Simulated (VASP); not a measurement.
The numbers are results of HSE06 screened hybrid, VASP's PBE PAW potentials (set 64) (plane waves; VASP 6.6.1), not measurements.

VASP ran on this input.

### INCAR
```
SYSTEM = GeSi62
PREC = Normal
ENCUT = 400
EDIFF = 1E-5
NELM = 50
ALGO = Normal
LREAL = Auto
LASPH = .TRUE.
ISMEAR = 0
SIGMA = 0.05
GGA = PE
LMAXMIX = 4
LWAVE = .FALSE.
LCHARG = .FALSE.
NELMIN = 4
ISYM = 0
NELECT = 251.0
ISPIN = 2
NUPDOWN = 3
MAGMOM = 63*0.0476
LORBIT = 10
HFSCREEN = 0.2
AEXX = 0.25
LHFCALC = .TRUE.
PRECFOCK = Fast
ISIF = 0
```

### KPOINTS
```
Automatic mesh
0
gamma
  1 1 1
```

POSCAR:
```
GeSi62
1
   10.9370747000     0.0000000000     0.0000000000
    0.0000000000    10.9370747000     0.0000000000
    0.0000000000     0.0000000000    10.9370747000
Si Ge
62 1
Direct
  0.4992515422   0.0005686182   0.0009068287
  0.6251644785   0.1273609421   0.1277817099
  0.7501356874   0.2507251927   0.0001163763
  0.8741422462   0.3749978793   0.1259080093
  0.7504717705   0.0005433652   0.2500611259
  0.8733307796   0.1263196525   0.3757429412
  0.0001098779   0.9998207130   0.9996962439
  0.1242303233   0.1255475431   0.1256401225
  0.2507293486   0.2500273081   0.0008098714
  0.3766436109   0.3763785025   0.1277497085
  0.5005071520   0.5005811873   0.9999311068
  0.6244889336   0.6255009527   0.1253764642
  0.7496925198   0.7500844797   0.9998067718
  0.8744550291   0.8747123855   0.1252615074
  0.2507472778   0.0011055902   0.2494251074
  0.3759639586   0.1267933356   0.3769317879
  0.4998105561   0.2510212779   0.2523638630
  0.7492159165   0.5006445817   0.2488367928
  0.8737326763   0.6244709406   0.3751824792
  0.4999723156   0.9998477832   0.5007690177
  0.6243993409   0.1256127593   0.6251973606
  0.7468163719   0.2500013335   0.4991395478
  0.8725636607   0.3747266679   0.6234105973
  0.7501590625   0.0002847447   0.7495865642
  0.8744357730   0.1251218616   0.8752800007
  0.9995358404   0.4997647830   0.9998235282
  0.1234840274   0.6253059343   0.1248276910
  0.2500222056   0.7498711865   0.9997772892
  0.3746473678   0.8747821887   0.1257664406
  0.9996345182   0.2508600785   0.2504900961
  0.1248347966   0.3748441122   0.3751788274
  0.2496042912   0.5017637975   0.2493378161
  0.3758805384   0.6236016651   0.3740384273
  0.5000558546   0.7503825286   0.2501876319
  0.6242153712   0.8748354434   0.3755854036
  0.9992570662   0.9998781642   0.5000064460
  0.1232770152   0.1247260267   0.6254530873
  0.2490983217   0.2500862014   0.5011059554
  0.3760250853   0.3731977157   0.6240205225
  0.6252711593   0.6232934277   0.6237620249
  0.7498794656   0.7497928329   0.5000901950
  0.8743267370   0.8744427078   0.6253273237
  0.2499962798   0.0002947894   0.7497757846
  0.3747481676   0.1251116117   0.8759457497
  0.4998340089   0.2501264899   0.7504682695
  0.6244115968   0.3748860728   0.8749526505
  0.7504964325   0.5008249318   0.7492201570
  0.8746388801   0.6249640679   0.8752996250
  0.9997524716   0.7502844327   0.2503480636
  0.1259071671   0.8755596800   0.3756956039
  0.9993958598   0.4998085327   0.4992756702
  0.1244565089   0.6242882913   0.6248181119
  0.2509290637   0.7488423651   0.4997249411
  0.3745013812   0.8740487975   0.6254318481
  0.9995134643   0.2504282255   0.7497544065
  0.1259616280   0.3763993311   0.8749461718
  0.2513516332   0.4997198734   0.7482452555
  0.3747053870   0.6244437700   0.8748186898
  0.5001262127   0.7491955877   0.7493589531
  0.6254070973   0.8757624481   0.8752381079
  0.0001722469   0.7498842365   0.7498356024
  0.1250604832   0.8747882782   0.8749831010
  0.5129621584   0.4845097940   0.4850506246
```

POTCAR, in this order: Si Ge (PBE.64 set). Program: vasp_gam. Read from the step before: WAVECAR.

The run wrote:

**OSZICAR**
```
       N       E                     dE             d eps       ncg     rms          rms(c)
DAV:   1    -0.391154573411E+03   -0.39115E+03   -0.12529E+01   632   0.810E+00    0.190E+01
DAV:   2    -0.391292223032E+03   -0.13765E+00   -0.38875E-01   700   0.131E+00    0.124E+01
DAV:   3    -0.391285614797E+03    0.66082E-02   -0.48398E-02   700   0.397E-01    0.739E+00
DAV:   4    -0.391283284865E+03    0.23299E-02   -0.13659E-02   700   0.188E-01    0.428E+00
DAV:   5    -0.391282208031E+03    0.10768E-02   -0.38451E-03   708   0.947E-02    0.246E+00
DAV:   6    -0.391281885139E+03    0.32289E-03   -0.19621E-03   716   0.645E-02    0.140E+00
DAV:   7    -0.391281878171E+03    0.69683E-05   -0.83031E-04   700   0.382E-02    0.800E-01
DAV:   8    -0.391281898426E+03   -0.20255E-04   -0.30817E-04   724   0.221E-02    0.456E-01
DAV:   9    -0.391281921193E+03   -0.22766E-04   -0.14139E-04   644   0.148E-02    0.261E-01
DAV:  10    -0.391281939070E+03   -0.17878E-04   -0.68163E-05   580   0.996E-03    0.148E-01
DAV:  11    -0.391281950002E+03   -0.10932E-04   -0.34101E-05   436   0.686E-03    0.847E-02
DAV:  12    -0.391281956604E+03   -0.66020E-05   -0.19368E-05   412   0.517E-03
   1 F= -.39128196E+03 E0= -.39128195E+03  d E =-.827066E-05  mag=     3.0000
```

### OUTCAR
```
------------------------ aborting loop because EDIFF is reached ----------------------------------------
  volume of cell :     1308.29
      direct lattice vectors                 reciprocal lattice vectors
    10.937074700  0.000000000  0.000000000     0.091432127  0.000000000  0.000000000
     0.000000000 10.937074700  0.000000000     0.000000000  0.091432127  0.000000000
     0.000000000  0.000000000 10.937074700     0.000000000  0.000000000  0.091432127
 POSITION                                       TOTAL-FORCE (eV/Angst)
 -----------------------------------------------------------------------------------
      5.46035      0.00622      0.00992        -0.035048      0.058056     -0.047531
      6.83747      1.39296      1.39756         0.098457     -0.016415      0.073921
      8.20429      2.74220      0.00127         0.066953      0.036874     -0.060837
      9.56056      4.10138      1.37707         0.001849      0.005083     -0.004450
      8.20797      0.00594      2.73494         0.071880      0.032599     -0.046235
      9.55168      1.38157      4.10953        -0.036657     -0.075556      0.113812
      0.00120     10.93511     10.93375         0.026450      0.062069     -0.037996
      1.35872      1.37312      1.37414        -0.037565     -0.050372      0.049317
      2.74225      2.73457      0.00886         0.033576     -0.025832     -0.034395
      4.11938      4.11648      1.39721        -0.034739      0.070021      0.050623
      5.47408      5.47489     10.93632         0.059268      0.058837     -0.057908
      6.83008      6.84115      1.37125         0.023748     -0.013621      0.009787
      8.19944      8.20373     10.93496        -0.013481      0.024976     -0.033990
      9.56398      9.56679      1.36999        -0.029273     -0.020039      0.026368
      2.74244      0.01209      2.72798         0.014727      0.039779     -0.094725
      4.11195      1.38675      4.12253        -0.013661     -0.012367      0.141473
      5.46647      2.74544      2.76012        -0.131649     -0.040957     -0.094514
      8.19423      5.47559      2.72155         0.067682      0.080029     -0.192373
      9.55608      6.82989      4.10340        -0.009950     -0.005083      0.086509
      5.46823     10.93541      5.47695         0.057981      0.032967     -0.032334
      6.82910      1.37384      6.83783         0.062216     -0.057344      0.050714
      8.16799      2.73428      5.45913         0.086174     -0.158828      0.027715
      9.54329      4.09841      6.81829        -0.023715     -0.023046      0.072474
      8.20455      0.00311      8.19828        -0.028997      0.048178     -0.044396
      9.56377      1.36847      9.57300        -0.030322     -0.056482      0.057572
     10.93200      5.46596     10.93514         0.015714      0.014517     -0.037574
      1.35055      6.83902      1.36525        -0.033951     -0.049332      0.022444
      2.73451      8.20140     10.93464         0.028442      0.032368     -0.048388
      4.09755      9.56756      1.37552        -0.042999     -0.031933      0.049134
     10.93308      2.74368      2.73963         0.036495      0.029531     -0.069851
      1.36533      4.09970      4.10336        -0.052676     -0.037004      0.079860
      2.72994      5.48783      2.72703         0.031586      0.059770     -0.056772
      4.11103      6.82038      4.09089         0.020486     -0.158536      0.158672
      5.46915      8.20699      2.73632         0.057246      0.052511     -0.097751
      6.82709      9.56814      4.10781        -0.066757     -0.036564      0.074947
     10.92895     10.93574      5.46861         0.028967      0.063976     -0.077196
      1.34829      1.36414      6.84063        -0.037942     -0.068586      0.051245
      2.72441      2.73521      5.48063         0.035404      0.036994     -0.048422
      4.11261      4.08169      6.82496         0.025800      0.062118     -0.028248
      6.83864      6.81701      6.82213        -0.021949     -0.165976     -0.052866
      8.20149      8.20054      5.46952         0.079104      0.051732     -0.077447
      9.56258      9.56385      6.83925        -0.032426     -0.028355      0.064268
      2.73423      0.00322      8.20035         0.026833      0.034949     -0.049335
      4.09865      1.36836      9.58028        -0.055218     -0.042145      0.060058
      5.46672      2.73565      8.20793         0.050873      0.018684     -0.063952
      6.82924      4.10016      9.56942        -0.062936     -0.040695      0.070773
      8.20824      5.47756      8.19428         0.060751      0.048900     -0.051400
      9.56599      6.83528      9.57322        -0.028026     -0.029958      0.047202
     10.93437      8.20592      2.73808         0.026951      0.023779     -0.047767
      1.37706      9.57606      4.10901        -0.017412     -0.032305      0.058747
     10.93047      5.46644      5.46062         0.036867      0.048839     -0.050162
      1.36119      6.82789      6.83368        -0.028204     -0.048216      0.038881
      2.74443      8.19014      5.46553         0.035855      0.026315     -0.039750
      4.09595      9.55954      6.84039        -0.040155     -0.036404      0.033016
     10.93175      2.73895      8.20012         0.027079      0.024944     -0.043824
      1.37765      4.11671      9.56935        -0.020289     -0.020002      0.052042
      2.74905      5.46547      8.18361         0.031237      0.047585     -0.057617
      4.09818      6.82959      9.56796        -0.041141     -0.047278      0.049162
      5.46992      8.19401      8.19579        -0.043854      0.029683     -0.066139
      6.84012      9.57828      9.57254         0.086134     -0.042543      0.047933
      0.00188      8.20154      8.20101         0.035758      0.028523     -0.061643
      1.36780      9.56762      9.56976        -0.051933     -0.024198      0.066215
      5.61031      5.29912      5.30503        -0.345618      0.210785      0.122903
 -----------------------------------------------------------------------------------
    total drift:                               -0.041759     -0.082536      0.000913
  FREE ENERGIE OF THE ION-ELECTRON SYSTEM (eV)
  ---------------------------------------------------
  free  energy   TOTEN  =      -391.2819566044 eV

  energy  without entropy=     -391.2819483337  energy(sigma->0) =     -391.28195247

  exchange ACFDT corr.  =         0.00000000  see jH, gK, PRB 81, 115126

 total charge

# of ion       s       p       d       tot
------------------------------------------
    1        0.756   0.940   0.000   1.696
    2        0.753   0.944   0.000   1.697
    3        0.750   0.957   0.000   1.707
    4        0.749   0.954   0.000   1.703
    5        0.751   0.955   0.000   1.705
    6        0.751   0.949   0.000   1.699
    7        0.749   0.954   0.000   1.704
    8        0.749   0.957   0.000   1.705
    9        0.755   0.940   0.000   1.696
   10        0.752   0.947   0.000   1.700
   11        0.750   0.958   0.000   1.708
   12        0.749   0.957   0.000   1.706
   13        0.751   0.956   0.000   1.707
   14        0.749   0.957   0.000   1.706
   15        0.754   0.944   0.000   1.699
   16        0.751   0.953   0.000   1.704
   17        0.791   0.845   0.000   1.636
   18        0.788   0.880   0.000   1.668
   19        0.751   0.948   0.000   1.699
   20        0.749   0.959   0.000   1.708
   21        0.749   0.958   0.000   1.706
   22        0.790   0.876   0.000   1.666
   23        0.752   0.942   0.000   1.694
   24        0.752   0.954   0.000   1.706
   25        0.749   0.957   0.000   1.705
...
```
(Selected blocks of OUTCAR.)

The cell is charged, with a uniform compensating background. The supercell is sampled at Γ alone, which is coarse: total energies, pressure and levels can be off, energies of defects by several tenths of an eV.

The cell is a supercell with a defect, built from Si (diamond): Ge_Si-vac_Si, charge +1. NUPDOWN holds it in a high-spin state with three unpaired electrons. This isn't the ground state's filling: the lowest empty spin-down level (5.15 eV) lies below the highest filled spin-up level (5.57 eV). The cell's shape comes from a PBE relaxation.
